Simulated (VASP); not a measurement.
The system is 2H-MoTe2 monolayer.

The cell holds 3 atoms: 1 Mo and 2 Te. Cell: a = 3.521 Å, b = 3.521 Å, c = 22.000 Å, α = 90.0°, β = 90.0°, γ = 120.0°. Vacuum lies along c.

```
Mo Te
1.0
     3.52071    0.00000    0.00000
    -1.76036    3.04902    0.00000
     0.00000    0.00000   22.00000
Mo Te
1 2
Direct
  0.33333 0.66667 0.50000
  0.66667 0.33333 0.41759
  0.66667 0.33333 0.58241
```

Level of theory: optB86b-vdW, no spin polarisation; plane waves and PAW (Mo, Te), in VASP 6.6.1. Run with PAW datasets (Mo, Te), PAW release PBE 64, 12×12×1 k-mesh, ENCUT 350 eV, ISMEAR 0, SIGMA 0.03 eV. All runs are without spin polarisation. The bilayer keeps the monolayer's lattice, and only high-symmetry stackings were tried. Semilocal gaps are too small. Levels against the vacuum, binding and the bilayer's gap are without spin-orbit coupling.

Question: Predict the electronic bands.

The 18 valence electrons fill 9 bands exactly, which allows a gap. The path shows a direct gap of 1.14 eV (valence top at K, conduction bottom at K).

Electronic bands along the path, in eV, zero at the valence-band top; v1 is the highest filled band, c1 the lowest empty one:

| point | v4 | v3 | v2 | v1 | c1 | c2 | c3 | c4 |
| --- | --- | --- | --- | --- | --- | --- | --- | --- |
| Γ | -1.61 | -0.83 | -0.83 | -0.53 | 3.17 | 3.17 | 3.43 | 3.43 |
| 0.46 of the way | -1.56 | -1.07 | -1.05 | -0.75 | 1.55 | 2.18 | 2.32 | 3.52 |
| M | -2.26 | -1.66 | -0.74 | -0.22 | 1.44 | 1.75 | 3.31 | 3.68 |
| 0.46 of the way | -2.63 | -1.92 | -1.63 | -0.18 | 1.43 | 1.99 | 2.52 | 3.64 |
| K | -2.96 | -2.88 | -1.74 | 0.00 | 1.14 | 1.84 | 2.55 | 4.09 |
| 0.46 of the way | -2.58 | -1.60 | -0.89 | -0.51 | 1.24 | 1.80 | 2.01 | 3.44 |
| Γ | -1.61 | -0.83 | -0.83 | -0.53 | 3.17 | 3.17 | 3.43 | 3.43 |

Of the projections kept (Mo, Te), the largest for each band there; the rest of the weight can lie on other orbitals:

| point | v4 | v3 | v2 | v1 | c1 | c2 | c3 | c4 |
| --- | --- | --- | --- | --- | --- | --- | --- | --- |
| Γ | Mo 0.80 | Mo 0.79 | Mo 0.79 | Mo 0.87 | Te 0.74 | Te 0.74 | Te 0.70 | Te 0.70 |
| M | Mo 0.65 | Te 0.58 | Mo 0.75 | Te 0.74 | Mo 0.94 | Mo 0.93 | Mo 0.60 | Mo 0.54 |
| K | Te 0.83 | Te 0.59 | Te 0.51 | Mo 0.89 | Mo 0.94 | Mo 0.78 | Mo 0.84 | Mo 0.67 |
| Γ | Mo 0.80 | Mo 0.79 | Mo 0.79 | Mo 0.87 | Te 0.74 | Te 0.74 | Te 0.70 | Te 0.70 |

Wall times in the study that this comes from, which may hold more runs than are used here (VASP, Te2Mo, k-mesh 12×12×1, cutoff 350 eV), all on 4 MPI ranks of Intel Xeon 6975P-C (Granite Rapids), shared host:

| run | level | atoms | runs | wall time |
| --- | --- | --- | --- | --- |
| cell relaxation | optB86b-vdW | 3 | 2 | 54 s to 2.6 min each |
| SCF and bands | optB86b-vdW | 3 | 1 | 25 s |
| SCF | optB86b-vdW | 3 | 2 | 43 to 53 s each |
| SCF and bands | optB86b-vdW, spin-orbit | 3 | 1 | 2.8 min |
| SCF | optB86b-vdW | 6 | 5 | 53 to 70 s each |
| relaxation of atoms | optB86b-vdW | 6 | 1 | 11 min |
| SCF and bands | optB86b-vdW | 6 | 1 | 69 s |

[Lines on the potential files, build, host, timing and source positions are cut from VASP's logs without a mark.]

[Logs are printed without paths, hosts, clocks, repeated set-up lines and the standing remarks that a program may print on its own settings, such as how far it seeks lower states.]

[Hosts, paths, dates, database ids (printed as entryN), source tags and the programs' standing remarks are cut or masked in the printed files.]

[Runs that stopped without an error message from VASP are left out.]

[In band tables of VASP the shares of atoms and orbitals are scaled to a sum of 1 inside the atoms' spheres.]
